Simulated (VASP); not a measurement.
Crystal: Cd2CuO3.

```
Cd Cu O
1.0
     4.17776    0.00000    0.00000
     0.00000    4.17776    0.00000
     0.00000    0.00000    5.84735
Cd Cu O
2 1 3
Cartesian
  2.0889 2.0889 2.9237
  2.0889 2.0889 0.0000
  0.0000 0.0000 2.9237
  2.0889 0.0000 2.9237
  0.0000 2.0889 2.9237
  0.0000 0.0000 0.0000
```

The cell was built by a generator and needn't be a form met in nature.

```yaml
Program: VASP 6.6.1
Task: relaxation of cell and atoms
Functional: PBE
Potentials_or_basis: VASP PAW PBE potentials, release 64 (Cd, Cu, O)
Cutoff: 520 eV
k_mesh: 4 × 4 × 3
Occupations: gaussian, width 0.15 eV
Spin: no spin polarisation
```

At the start: pressure -2.8 GPa; volume 17.01 Å³/atom.

Task: Where does the relaxation end?

Result: Over 24 steps the energy falls by 6.7 meV/atom and the volume is 16.70 Å³/atom (-1.8 %); space group P4/mmm (No. 123, to 0.05 Å).

The path:
| step | energy change (eV) | largest force (eV/Å) | pressure (GPa) | volume (Å³) |
| --- | --- | --- | --- | --- |
| 1 | 0.0000 | 0.0000 | -2.79 | 102.06 |
| 2 | -0.0165 | 0.0000 | 2.06 | 97.73 |
| 3 | -0.0331 | 0.0000 | 0.36 | 99.61 |
| 4 | -0.0334 | 0.0000 | -1.54 | 99.51 |
| 5 | -0.0292 | 0.0000 | 1.52 | 98.62 |
| 6 | -0.0320 | 0.0000 | 1.33 | 99.02 |
| 7 | -0.0329 | 0.0000 | 1.04 | 99.27 |
| 8 | -0.0331 | 0.0000 | 0.50 | 99.39 |
| 9 | -0.0333 | 0.0000 | 1.75 | 99.44 |
| 10 | -0.0326 | 0.0000 | -0.86 | 101.87 |
| 11 | -0.0343 | 0.0000 | -1.82 | 101.42 |
| 12 | -0.0355 | 0.0000 | -0.45 | 100.56 |
| 13 | -0.0354 | 0.0000 | -0.18 | 100.47 |
| 14 | -0.0355 | 0.0000 | -0.15 | 100.51 |
| 15 | -0.0356 | 0.0000 | -1.84 | 100.53 |
| 16 | -0.0275 | 0.0000 | 2.05 | 98.49 |
| 17 | -0.0363 | 0.0000 | 0.67 | 99.91 |
| 18 | -0.0364 | 0.0000 | 0.18 | 100.02 |
| 19 | -0.0380 | 0.0000 | 0.42 | 100.06 |
| 20 | -0.0401 | 0.0000 | 1.68 | 100.16 |
| 21 | -0.0312 | 0.0000 | 1.93 | 100.35 |
| 22 | -0.0395 | 0.0000 | 1.37 | 100.21 |
| 23 | -0.0399 | 0.0000 | 0.59 | 100.19 |
| 24 | -0.0401 | 0.0000 | 0.44 | 100.17 |

Final structure:
```yaml
crystal:
  lattice:
    - [4.10575, 0.00000, 0.00000]
    - [0.00000, 4.10575, 0.00000]
    - [0.00000, 0.00000, 5.94252]
  atoms:
    - { symbol: Cd, position: [0.50000, 0.50000, 0.50000] }
    - { symbol: Cd, position: [0.50000, 0.50000, 0.00000] }
    - { symbol: Cu, position: [0.00000, 0.00000, 0.50000] }
    - { symbol: O, position: [0.50000, 0.00000, 0.50000] }
    - { symbol: O, position: [0.00000, 0.50000, 0.50000] }
    - { symbol: O, position: [0.00000, 0.00000, 0.00000] }
```

Caveat: the k mesh is coarse (spacing up to 0.38 Å⁻¹), so the values aren't converged; an odd number of electrons without spin polarisation forces a metal; a magnetic or distorted state may lie lower; the run has no spin polarisation; the relaxation stopped at a loose force limit of 0.08 eV/Å, so its end isn't a converged minimum.

The PBE cell relaxation behind this (6 atoms in its input) took 6.6 min of wall time on one MPI rank of AMD EPYC 7R43 (Zen 3). Command: `mpirun -np 1 vasp_std > vasp.out`. The host was shared with other jobs, which can slow a run.
